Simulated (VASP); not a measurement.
# BaCaS2 (R-3m) in VASP: notebook

Runs on BaCaS2. Level: PBE. Tasks: single point, relaxation of cell and atoms.

Program: VASP 6.6.1. These are calculated values, not measurements. Logs are shortened: lines on timing, memory, paths and dates and some standing lists are left out, and cuts for length are marked.

### Step 1. The cell of the first run

Symmetry: R-3m, No. 166, trigonal system. The conventional cell has a = 4.284 Å, b = 4.284 Å, c = 21.121 Å, α = 90.00°, β = 90.00°, γ = 120.00°. Ba (site symmetry -3m) has 6 S at 3.15 Å within 4.1 Å. Within 3.9 Å of Ca (site symmetry -3m) lie 6 S at 2.93 Å. S (site symmetry 3m) has 3 Ca at 2.93 Å and 3 Ba at 3.15 Å and 3 S at 4.00 Å within 4.1 Å.

### Step 2. Single point, PBE

The input, INCAR:

```
PREC     = Accurate       # precision mode
ENCUT    = 520            # plane-wave cutoff, eV
EDIFF    = 1E-6           # SCF threshold, eV
ISMEAR   = 0              # smearing method
SIGMA    = 0.03           # smearing width, eV
LREAL    = False          # projectors in reciprocal space
LASPH    = True           # aspherical terms in the spheres
NELM     = 60             # most SCF steps
ALGO     = Normal         # electronic algorithm
ISIF     = 2              # what is computed and relaxed
LWAVE    = False          # write WAVECAR
LCHARG   = False          # write CHGCAR
GGA      = PE             # functional
NBANDS   = 24             # bands
```

The input, KPOINTS:

```
regular mesh
0
Gamma
  6 6 6
```

The input, POSCAR:

```
BaCaS2
1.0
    2.1421036364      1.2367441111      7.0404956692
   -2.1421036364      1.2367441111      7.0404956692
    0.0000000000     -2.4734882222      7.0404956692
Ba Ca S
1 1 2
Direct
    0.0000000000      0.0000000000      0.0000000000
    0.5000000000      0.5000000000      0.5000000000
    0.7588181231      0.7588181231      0.7588181231
    0.2411818769      0.2411818769      0.2411818769
```

Potentials or basis: VASP PAW PBE potentials, release 64 (Ba_sv, Ca_sv, S).

Launch:

```console
$ cat potpaw_PBE.64/Ba_sv/POTCAR potpaw_PBE.64/Ca_sv/POTCAR potpaw_PBE.64/S/POTCAR > POTCAR
$ mpirun -np 1 vasp_std > vasp.out
```

OUTCAR:

```text
PREC = Accurate
   ENCUT = 520
   EDIFF = 1E-6
   ISMEAR = 0
   LREAL = False
   LASPH = True
   NELM = 60
   ISIF = 2
   GGA = PE

 ion  position               nearest neighbor table
   1  0.000  0.000  0.000-   3 3.15   4 3.15   3 3.15   3 3.15   4 3.15   4 3.15
   2  0.500  0.500  0.500-   4 2.93   3 2.93   4 2.93   4 2.93   3 2.93   3 2.93
   3  0.759  0.759  0.759-   2 2.93   2 2.93   2 2.93   1 3.15   1 3.15   1 3.15
   4  0.241  0.241  0.241-   2 2.93   2 2.93   2 2.93   1 3.15   1 3.15   1 3.15

  LATTYP: Found a trigonal (rhomboedric) cell.
 ALAT       =     7.4623537341
 COS(alpha) =     0.8351992101

  Lattice vectors:

 A1 = (   2.1421036364,   1.2367441111,   7.0404956692)
 A2 = (  -2.1421036364,   1.2367441111,   7.0404956692)
 A3 = (   0.0000000000,  -2.4734882222,   7.0404956692)

Analysis of symmetry for initial positions (statically):
=====================================================================
 Subroutine PRICEL returns:
 Original cell was already a primitive cell.

 Routine SETGRP: Setting up the symmetry group for a
 trigonal (rhombohedral) supercell.

 Subroutine GETGRP returns: Found 12 space group operations
 (whereof 12 operations were pure point group operations)
 out of a pool of 12 trial point group operations.

The static configuration has the point symmetry D_3d.

Analysis of symmetry for dynamics (positions and initial velocities):
=====================================================================
 Subroutine PRICEL returns:
 Original cell was already a primitive cell.

 Routine SETGRP: Setting up the symmetry group for a
 trigonal (rhombohedral) supercell.

 Subroutine GETGRP returns: Found 12 space group operations
 (whereof 12 operations were pure point group operations)
 out of a pool of 12 trial point group operations.

The dynamic configuration has the point symmetry D_3d.

 Subroutine INISYM returns: Found 12 space group operations
 (whereof 12 operations are pure point group operations),
 and found     1 'primitive' translations

----------------------------------------------------------------------------------------

                                     Primitive cell

  volume of cell :     111.9115

  direct lattice vectors                    reciprocal lattice vectors
     2.142103636  1.236744111  7.040495669     0.233415411  0.134762450  0.047345151
    -2.142103636  1.236744111  7.040495669    -0.233415411  0.134762450  0.047345151
     0.000000000 -2.473488222  7.040495669     0.000000000 -0.269524900  0.047345151

  length of vectors
     7.462353734  7.462353734  7.462353734     0.273651668  0.273651668  0.273651668

  position of ions in fractional coordinates (direct lattice)
     0.000000000  0.000000000  0.000000000
     0.500000000  0.500000000  0.500000000
     0.758818123  0.758818123  0.758818123
     0.241181877  0.241181877  0.241181877

  ion indices of the primitive-cell ions
   primitive index   ion index
                 1           1
                 2           2
                 3           3
                 4           4

----------------------------------------------------------------------------------------

 KPOINTS: regular mesh

Automatic generation of k-mesh.
 Grid dimensions read from file:
 generate k-points for:    6    6    6

 Generating k-lattice:

  Cartesian coordinates                     Fractional coordinates (reciprocal lattice)
     0.038902568  0.022460408  0.007890859     0.166666667 -0.000000000  0.000000000
    -0.038902568  0.022460408  0.007890859    -0.000000000  0.166666667  0.000000000
     0.000000000 -0.044920817  0.007890859     0.000000000  0.000000000  0.166666667

  Length of vectors
     0.045608611  0.045608611  0.045608611

  Shift w.r.t. Gamma in fractional coordinates (k-lattice)
     0.000000000  0.000000000  0.000000000

 Subroutine IBZKPT returns following result:
 ===========================================

 Found     32 irreducible k-points:

 Following reciprocal coordinates:
            Coordinates               Weight
  0.000000  0.000000  0.000000      1.000000
  0.166667 -0.000000 -0.000000      6.000000
  0.333333 -0.000000 -0.000000      6.000000
  0.500000 -0.000000 -0.000000      3.000000
  0.166667  0.166667 -0.000000      6.000000
  0.333333  0.166667 -0.000000     12.000000
[... 16 lines left out ...]
  0.500000  0.500000  0.166667      6.000000
 -0.333333  0.500000  0.166667     12.000000
 [... further k-points ...]
   k-points           NKPTS =     32   k-points in BZ     NKDIM =     32   number of bands    NBANDS=     24
   number of dos      NEDOS =    301   number of ions     NIONS =      4
   total plane-waves  NPLWV = 175616
   dimension x,y,z NGX =    56 NGY =   56 NGZ =   56
   dimension x,y,z NGXF=   112 NGYF=  112 NGZF=  112
   ions per type =               1   1   2
   NGX,Y,Z   is equivalent  to a cutoff of  12.48, 12.48, 12.48 a.u.
   NGXF,Y,Z  is equivalent  to a cutoff of  24.95, 24.95, 24.95 a.u.
 SYSTEM =  unknown system
   PREC   = accura    normal or accurate (medium, high low for compatibility)
   ISTART =      0    job   : 0-new  1-cont  2-samecut
   ICHARG =      2    charge: 1-file 2-atom 10-const
   ISPIN  =      1    spin polarized calculation?
   LNONCOLLINEAR =      F non collinear calculations
   LSORBIT =      F    spin-orbit coupling
   LASPH  =      T    aspherical Exc in radial PAW
   ENCUT  =  520.0 eV  38.22 Ry    6.18 a.u.  13.88 13.88 13.88*2*pi/ulx,y,z
   NELM   =     60;   NELMIN=  2; NELMDL= -5     # of ELM steps
   EDIFF  = 0.1E-05   stopping-criterion for ELM
   LREAL  =      F    real-space projection
   EDIFFG = 0.1E-04   stopping-criterion for IOM
   NSW    =      0    number of steps for IOM
   IBRION =     -1    ionic relax: 0-MD 1-quasi-New 2-CG
   NFREE  =      0    steps in history (QN), initial steepest desc. (CG)
   ISIF   =      2    stress and relaxation
   ISYM   =      2    0-nonsym 1-usesym 2-fastsym
   POTIM  = 0.5000    time-step for ionic-motion
   TEBEG  =    0.0;   TEEND  =   0.0 temperature during run
   PSTRESS=    0.0 pullay stress
   NELECT =      32.0000    total number of electrons
   NUPDOWN=      -1.0000    fix difference up-down
   EMIN   =  10.00;   EMAX   =-10.00  energy-range for DOS
   EFERMI =   0.00;   METHOD = LEGACY
   ISMEAR =     0;   SIGMA  =   0.03  broadening in eV -4-tet -1-fermi 0-gaus
   EFERMI_NEDOS =   21; number of points for ismear=-14 and -15
   IALGO  =     38    algorithm
   IMIX   =      4    mixing-type and parameters
     AMIX     =   0.40;   BMIX     =  1.00
     AMIX_MAG =   1.60;   BMIX_MAG =  1.00
  volume/ion in A,a.u.               =      27.98       188.80
  Fermi-wavevector in a.u.,A,eV,Ry     =   1.078532  2.038131 15.826736  1.163232
  Thomas-Fermi vector in A             =   2.214474
   LORBIT       =      0    0 simple, 1 ext, 2 COOP (PROOUT), +10 PAW based schemes
   GGA     = PE    functional components
   LHFCALC =     F    Hartree Fock is set to
   AEXX    =    0.0000 exact exchange contribution
   IVDW    =     0    specifies the selected vdW correction
   LEPSILON=     F    determine dielectric tensor
   LRPA    =     F    only Hartree local field effects (RPA)
 non-spin polarized calculation
 Gauss-broadening in eV      SIGMA  =   0.03
  energy-cutoff  :      520.00
  volume of cell :      111.91
 maximum number of plane-waves:      3032
   NGX = 27   NGY = 27   NGZ = 27

 number of electron      31.9999998 magnetization

 Free energy of the ion-electron system (eV)
  ---------------------------------------------------
  ext. energy  EPLUGINS =         0.00000000
  ---------------------------------------------------
  free energy    TOTEN  =       -20.35082303 eV

  energy without entropy =      -20.35082303  energy(sigma->0) =      -20.35082303

 E-fermi :   2.2628     XC(G=0):  -8.9102

 val. band max:        2.0376427223   @ k =   0.0000   0.0000   0.0000
 cond. band min:       4.1000515254   @ k =   0.5000   0.5000  -0.0000
 fundamental gap:      2.0624088031
 Fermi energy:         2.2628207971

 k-point     1 :       0.0000    0.0000    0.0000
  band No.  band energies     occupation
      1     -37.3813      2.00000
      2     -24.1674      2.00000
      3     -18.4359      2.00000
      4     -18.3553      2.00000
      5     -18.3553      2.00000
      6     -10.0905      2.00000
[... 16 lines left out ...]
     23       7.2704      0.00000
     24       7.9095      0.00000

 k-point     2 :       0.1667   -0.0000   -0.0000
  band No.  band energies     occupation
      1     -37.3805      2.00000
      2     -24.1538      2.00000
      3     -18.4320      2.00000
      4     -18.3707      2.00000
      5     -18.3585      2.00000
      6      -9.9853      2.00000
[... 16 lines left out ...]
     23       7.5067      0.00000
     24       7.9546      0.00000

 k-point     3 :       0.3333   -0.0000   -0.0000
  band No.  band energies     occupation
      1     -37.3790      2.00000
      2     -24.1264      2.00000
      3     -18.4244      2.00000
      4     -18.4008      2.00000
      5     -18.3648      2.00000
      6     -10.0755      2.00000
[... 16 lines left out ...]
     23       7.8811      0.00000
     24       8.1756      0.00000

 k-point     4 :       0.5000   -0.0000   -0.0000
  band No.  band energies     occupation
      1     -37.3782      2.00000
      2     -24.1125      2.00000
      3     -18.4223      2.00000
      4     -18.4139      2.00000
      5     -18.3679      2.00000
      6     -10.2492      2.00000
[... 16 lines left out ...]
     23       8.6419      0.00000
     24       8.6588      0.00000

 k-point     5 :       0.1667    0.1667   -0.0000
  band No.  band energies     occupation
      1     -37.3805      2.00000
      2     -24.1538      2.00000
      3     -18.4319      2.00000
      4     -18.3707      2.00000
      5     -18.3585      2.00000
      6      -9.9996      2.00000
[... 451 lines left out ...]
 k-point    22 :      -0.1667    0.3333    0.1667
  band No.  band energies     occupation
      1     -37.3782      2.00000
      2     -24.1125      2.00000
      3     -18.4206      2.00000
      4     -18.4078      2.00000
      5     -18.3761      2.00000
      6     -10.1270      2.00000
[... 16 lines left out ...]
     23       8.1382      0.00000
     24       8.5128      0.00000

 k-point    23 :       0.5000    0.5000    0.1667
  band No.  band energies     occupation
      1     -37.3790      2.00000
      2     -24.1263      2.00000
      3     -18.4243      2.00000
      4     -18.4010      2.00000
      5     -18.3648      2.00000
      6     -10.0705      2.00000
[... 16 lines left out ...]
     23       8.1809      0.00000
     24       8.6636      0.00000

 k-point    24 :      -0.3333    0.5000    0.1667
  band No.  band energies     occupation
      1     -37.3782      2.00000
      2     -24.1125      2.00000
      3     -18.4206      2.00000
      4     -18.4079      2.00000
      5     -18.3761      2.00000
      6     -10.1197      2.00000
[... 16 lines left out ...]
     23       8.3836      0.00000
     24       8.8626      0.00000

 [... further k-points ...]
[... 5 lines left out ...]
  --------------------------------------------------------------------------------------
  -------------------------------------------------------------------------------------
  Total        0.3539729      0.3539729      0.3615997      0.0000000      0.0000000      0.0000000
  in kB        5.0676402      5.0676402      5.1768292      0.0000000      0.0000000      0.0000000
  external PRESSURE =       5.1040365 kB  Pullay stress =       0.0000000 kB

 VOLUME and BASIS-vectors are now :
 -----------------------------------------------------------------------------
  energy-cutoff  :      520.00
  volume of cell :      111.91
      direct lattice vectors                 reciprocal lattice vectors
     2.142103636  1.236744111  7.040495669     0.233415411  0.134762450  0.047345151
    -2.142103636  1.236744111  7.040495669    -0.233415411  0.134762450  0.047345151
     0.000000000 -2.473488222  7.040495669     0.000000000 -0.269524900  0.047345151

 POSITION                                       TOTAL-FORCE (eV/Angst)
 -----------------------------------------------------------------------------------
      0.00000      0.00000      0.00000         0.000000     -0.000000     -0.000000
      0.00000      0.00000     10.56074         0.000000     -0.000000     -0.000000
      0.00000      0.00000     16.02737         0.000000     -0.000000      0.067537
      0.00000      0.00000      5.09412         0.000000      0.000000     -0.067537
 -----------------------------------------------------------------------------------
    total drift:                               -0.000000     -0.000000      0.000000

  FREE ENERGIE OF THE ION-ELECTRON SYSTEM (eV)
  ---------------------------------------------------
  free  energy   TOTEN  =       -20.3508230287 eV

  energy  without entropy=      -20.3508230287  energy(sigma->0) =      -20.35082303
```

Wall time 4.6 min (1 thread of Intel Xeon Platinum 8488C (Sapphire Rapids), shared host); peak memory 0.45 GiB.

What came out:

| Item | Value |
| --- | --- |
| Free energy | -20.3508 eV |
| Pressure | 0.5 GPa |
| Largest force | 0.068 eV/Å |
| Band gap on the k mesh | 2.06 eV (least direct gap 2.52 eV) |

Forces on the atoms (eV/Å):
```
Ba   0.000  0.000  0.000
Ca   0.000  0.000  0.000
S    0.000  0.000  0.068
S    0.000  0.000 -0.068
```

Caveat: spin-orbit coupling is left out, which moves the levels of the heavy elements. A k mesh can miss the band edges.

### Step 3. Relaxation of cell and atoms, PBE

This run uses another cell than the first one, of 22.16 Å³/atom.

The input, INCAR:

```
SYSTEM = BaCaS2
PREC = Accurate
ENCUT = 600
EDIFF = 1E-6
ISMEAR = 0
SIGMA = 0.03
LREAL = .FALSE.
LASPH = .TRUE.
NELM = 80
ALGO = Normal
ISIF = 3
LWAVE = .FALSE.
LCHARG = .FALSE.
GGA = PE
IBRION = 2
NSW = 80
EDIFFG = -0.02
```

The input, KPOINTS:

```
regular mesh
0
G
  6 6 6
  0 0 0
```

The input, POSCAR:

```
BaCaS2
1.0
    1.9844705070      1.1457345814      6.4989687196
   -1.9844705070      1.1457345814      6.4989687196
    0.0000000000     -2.2914691628      6.4989687196
Ba Ca S
1 1 2
Direct
    0.0000000000      0.0000000000      0.0000000000
    0.5000000000      0.5000000000      0.5000000000
    0.7555010000      0.7555010000      0.7555010000
    0.2444990000      0.2444990000      0.2444990000
```

Potentials or basis: VASP PAW PBE potentials, release 64 (Ba_sv, Ca_sv, S).

Launch:

```console
$ cat potpaw_PBE.64/Ba_sv/POTCAR potpaw_PBE.64/Ca_sv/POTCAR potpaw_PBE.64/S/POTCAR > POTCAR
$ mpirun -np 1 vasp_std > vasp.out
```

Run time: 21 min. Hardware: 1 thread of Intel Xeon Platinum 8488C (Sapphire Rapids), shared host; peak memory 0.52 GiB.

Results (log left out):

| Property | Result |
| --- | --- |
| Free energy | -20.3499 eV |
| Relaxed volume | 28.22 Å³/atom |
| Relaxed cell | a = 7.482 Å, b = 7.482 Å, c = 7.482 Å, α = 33.38°, β = 33.38°, γ = 33.38° |
| Space group after relaxing (to 0.1 Å) | R-3m (No. 166) |
| Energy gained by relaxing | 334.7 meV/atom |
| Ionic steps | 8 |
| Pressure after relaxing | 0.0 GPa |
| Band gap on the k mesh | 2.07 eV (least direct gap 2.52 eV) |

Forces in eV/Å, atoms in the order of the input:
```
Ba   0.000  0.000  0.000
Ca   0.000  0.000  0.000
S    0.000  0.000  0.003
S    0.000  0.000 -0.003
```

The path:
```csv
step,energy change (eV),largest force (eV/Å),pressure (GPa),volume (Å³)
1,0.0000,1.2827,20.59,88.66
2,-1.0253,0.0722,-5.08,130.46
3,-1.3313,0.2208,-0.04,113.38
4,-1.3311,0.2086,-0.27,113.92
5,-1.3350,0.1444,-0.22,113.71
6,-1.3386,0.0326,-0.08,113.16
7,-1.3387,0.0070,-0.09,113.24
8,-1.3387,0.0028,0.05,112.89
```

Final structure:
```
Ba Ca S
1.0
     2.14860    1.24049    7.05901
    -2.14860    1.24049    7.05901
     0.00000   -2.48098    7.05901
Ba Ca S
1 1 2
Direct
  0.00000 0.00000 0.00000
  0.50000 0.50000 0.50000
  0.75919 0.75919 0.75919
  0.24081 0.24081 0.24081
```

Levels at points of the mesh, in eV from the valence-band top:
```
           k point  band 13  band 14  band 15  band 16  band 17  band 18  band 19  band 20
(0.00, 0.00, 0.00)    -1.14    -0.09    -0.09     0.00     3.40     3.79     3.92     3.92
(0.50, 0.00, 0.00)    -1.35    -1.08    -0.63    -0.59     3.07     3.87     5.73     6.00
(0.50, 0.50, 0.00)    -1.17    -1.11    -0.58    -0.46     2.07     5.32     5.46     5.54
(0.50, 0.50, 0.50)    -0.74    -0.74    -0.64    -0.64     3.67     4.21     4.67     4.68
```

Caveat: the volume moved by over 15 % at a fixed basis, so the end points are rough; spin-orbit coupling is left out, which moves the levels of the heavy elements.
